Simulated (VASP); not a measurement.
Computed with PBE GGA, VASP's PBE PAW potentials (set 64) (plane waves; VASP).

VASP ran on this input.

INCAR:
```
SYSTEM = ZnCu2SnS4
PREC = Accurate
ENCUT = 300
EDIFF = 1E-6
NELM = 100
ALGO = Normal
LREAL = .FALSE.
LASPH = .TRUE.
ISMEAR = -1
SIGMA = 0.05
GGA = PE
LMAXMIX = 4
LWAVE = .FALSE.
LCHARG = .FALSE.
ISIF = 2
```

### POSCAR
```
ZnCu2SnS4
1
   -2.6385980000     2.6385980000     5.2780940000
    2.6385980000    -2.6385980000     5.2780940000
    2.6385980000     2.6385980000    -5.2780940000
Zn Cu Sn S
1 2 1 4
Direct
  0.7500000000   0.2500000000   0.5000000000
  0.0000000000   0.0000000000   0.0000000000
  0.2500000000   0.7500000000   0.5000000000
  0.5000000000   0.5000000000   0.0000000000
  0.3643200000   0.3712400000   0.4775800000
  0.6287600000   0.1063400000   0.9930800000
  0.8936600000   0.8867400000   0.5224200000
  0.1132600000   0.6356800000   0.0069200000
```

### KPOINTS
```
Automatic
0
Gamma
 5 5 5
```

POTCAR, in this order: Zn Cu Sn_d S (PBE.64 set). Program: vasp_std.

Output of the run:

OUTCAR:
```
 ion  position               nearest neighbor table
   1  0.750  0.250  0.500-   7 2.28   8 2.28   5 2.28   6 2.28
   2  0.000  0.000  0.000-   5 2.24   6 2.24   8 2.24   7 2.24
   3  0.250  0.750  0.500-   8 2.24   6 2.24   7 2.24   5 2.24
   4  0.500  0.500  0.000-   5 2.38   6 2.38   7 2.38   8 2.38
   5  0.364  0.371  0.478-   3 2.24   2 2.24   1 2.28   4 2.38
   6  0.629  0.106  0.993-   3 2.24   2 2.24   1 2.28   4 2.38
   7  0.894  0.887  0.522-   3 2.24   2 2.24   1 2.28   4 2.38
   8  0.113  0.636  0.007-   3 2.24   2 2.24   1 2.28   4 2.38
  LATTYP: Found a body centered tetragonal cell.
 ALAT       =     5.2771960000
 C/A-ratio  =     2.0003403323
 Subroutine PRICEL returns:
 Original cell was already a primitive cell.
 Subroutine GETGRP returns: Found  4 space group operations
The static configuration has the point symmetry S_4 .
The dynamic configuration has the point symmetry S_4 .
 Subroutine INISYM returns: Found  4 space group operations
 Subroutine IBZKPT returns following result:
 Found     21 irreducible k-points:

 Following reciprocal coordinates:
            Coordinates               Weight
  0.000000  0.000000  0.000000      1.000000
  0.200000  0.000000  0.000000      8.000000
...
```

OSZICAR:
```
       N       E                     dE             d eps       ncg     rms          rms(c)
DAV:   1     0.604862694710E+03    0.60486E+03   -0.23674E+04  1814   0.150E+03
DAV:   2     0.626253424182E+02   -0.54224E+03   -0.52795E+03  1806   0.418E+02
DAV:   3    -0.288368029265E+02   -0.91462E+02   -0.90060E+02  2349   0.178E+02
DAV:   4    -0.345311165114E+02   -0.56943E+01   -0.56458E+01  2372   0.468E+01
DAV:   5    -0.348027291477E+02   -0.27161E+00   -0.27128E+00  2676   0.104E+01    0.192E+01
DAV:   6    -0.340960262824E+02    0.70670E+00   -0.41512E+01  2752   0.102E+02    0.140E+01
DAV:   7    -0.319403016851E+02    0.21557E+01   -0.12132E+01  2444   0.862E+01    0.927E+00
DAV:   8    -0.322748389675E+02   -0.33454E+00   -0.45786E+00  2764   0.227E+01    0.436E+00
DAV:   9    -0.321079356630E+02    0.16690E+00   -0.15487E+00  2500   0.223E+01    0.775E-01
DAV:  10    -0.321081451535E+02   -0.20949E-03   -0.11398E-01  2740   0.545E+00    0.302E-01
DAV:  11    -0.321086446841E+02   -0.49953E-03   -0.13653E-02  2908   0.194E+00    0.211E-01
DAV:  12    -0.321088677054E+02   -0.22302E-03   -0.25525E-03  2860   0.103E+00    0.954E-02
DAV:  13    -0.321090693592E+02   -0.20165E-03   -0.65891E-04  2548   0.291E-01    0.519E-02
DAV:  14    -0.321090712679E+02   -0.19087E-05   -0.21499E-04  2836   0.283E-01    0.212E-02
DAV:  15    -0.321090739940E+02   -0.27260E-05   -0.45788E-05  2740   0.780E-02    0.121E-02
DAV:  16    -0.321090764027E+02   -0.24087E-05   -0.85774E-06  2612   0.424E-02    0.710E-03
DAV:  17    -0.321090769818E+02   -0.57912E-06   -0.30064E-06  1596   0.273E-02
   1 F= -.32109077E+02 E0= -.32109027E+02  d E =-.100490E-03
```

### OUTCAR
```
------------------------ aborting loop because EDIFF is reached ----------------------------------------
  FORCE on cell =-STRESS in cart. coord.  units (eV):
  Direction    XX          YY          ZZ          XY          YZ          ZX
  --------------------------------------------------------------------------------------
  Total        8.2271165      8.2271165      8.2158202      0.0000001     -0.0000000      0.0000000
  in kB       89.6756766     89.6756766     89.5525465      0.0000008     -0.0000000      0.0000000
  external PRESSURE =      89.6346332 kB  Pullay stress =       0.0000000 kB
  volume of cell :      146.99
      direct lattice vectors                 reciprocal lattice vectors
    -2.638598000  2.638598000  5.278094000     0.000000000  0.189494572  0.094731166
     2.638598000 -2.638598000  5.278094000     0.189494572  0.000000000  0.094731166
     2.638598000  2.638598000 -5.278094000     0.189494572  0.189494572  0.000000000
 POSITION                                       TOTAL-FORCE (eV/Angst)
 -----------------------------------------------------------------------------------
      0.00000      2.63860      2.63905         0.000000      0.000000     -0.000000
      0.00000      0.00000      0.00000         0.000000      0.000000      0.000000
      2.63860      0.00000      2.63905         0.000000      0.000000      0.000000
      0.00000      0.00000      5.27809         0.000000      0.000000     -0.000000
      1.27840      1.24188      1.36164        -0.177043     -0.236245      0.185702
      1.24188      3.99880     -1.36164        -0.236245      0.177043     -0.185702
      1.36020      1.39672      6.63974         0.177043      0.236245      0.185702
      1.39672     -1.36020      3.91645         0.236245     -0.177043     -0.185702
 -----------------------------------------------------------------------------------
    total drift:                               -0.000062     -0.000064     -0.000068
  FREE ENERGIE OF THE ION-ELECTRON SYSTEM (eV)
  ---------------------------------------------------
  free  energy   TOTEN  =       -32.1090769818 eV

  energy  without entropy=      -32.1089764918  energy(sigma->0) =      -32.10902674
```
(Selected blocks of OUTCAR.)

At this cut-off the stress carries a Pulay error, which pulls relaxed volumes low.

The structure is a computed database's ZnCu2SnS4 entry (kesterite order) with its cell scaled. It is compressed here, which is why the pressure is large and positive. The cell was not relaxed at this level.
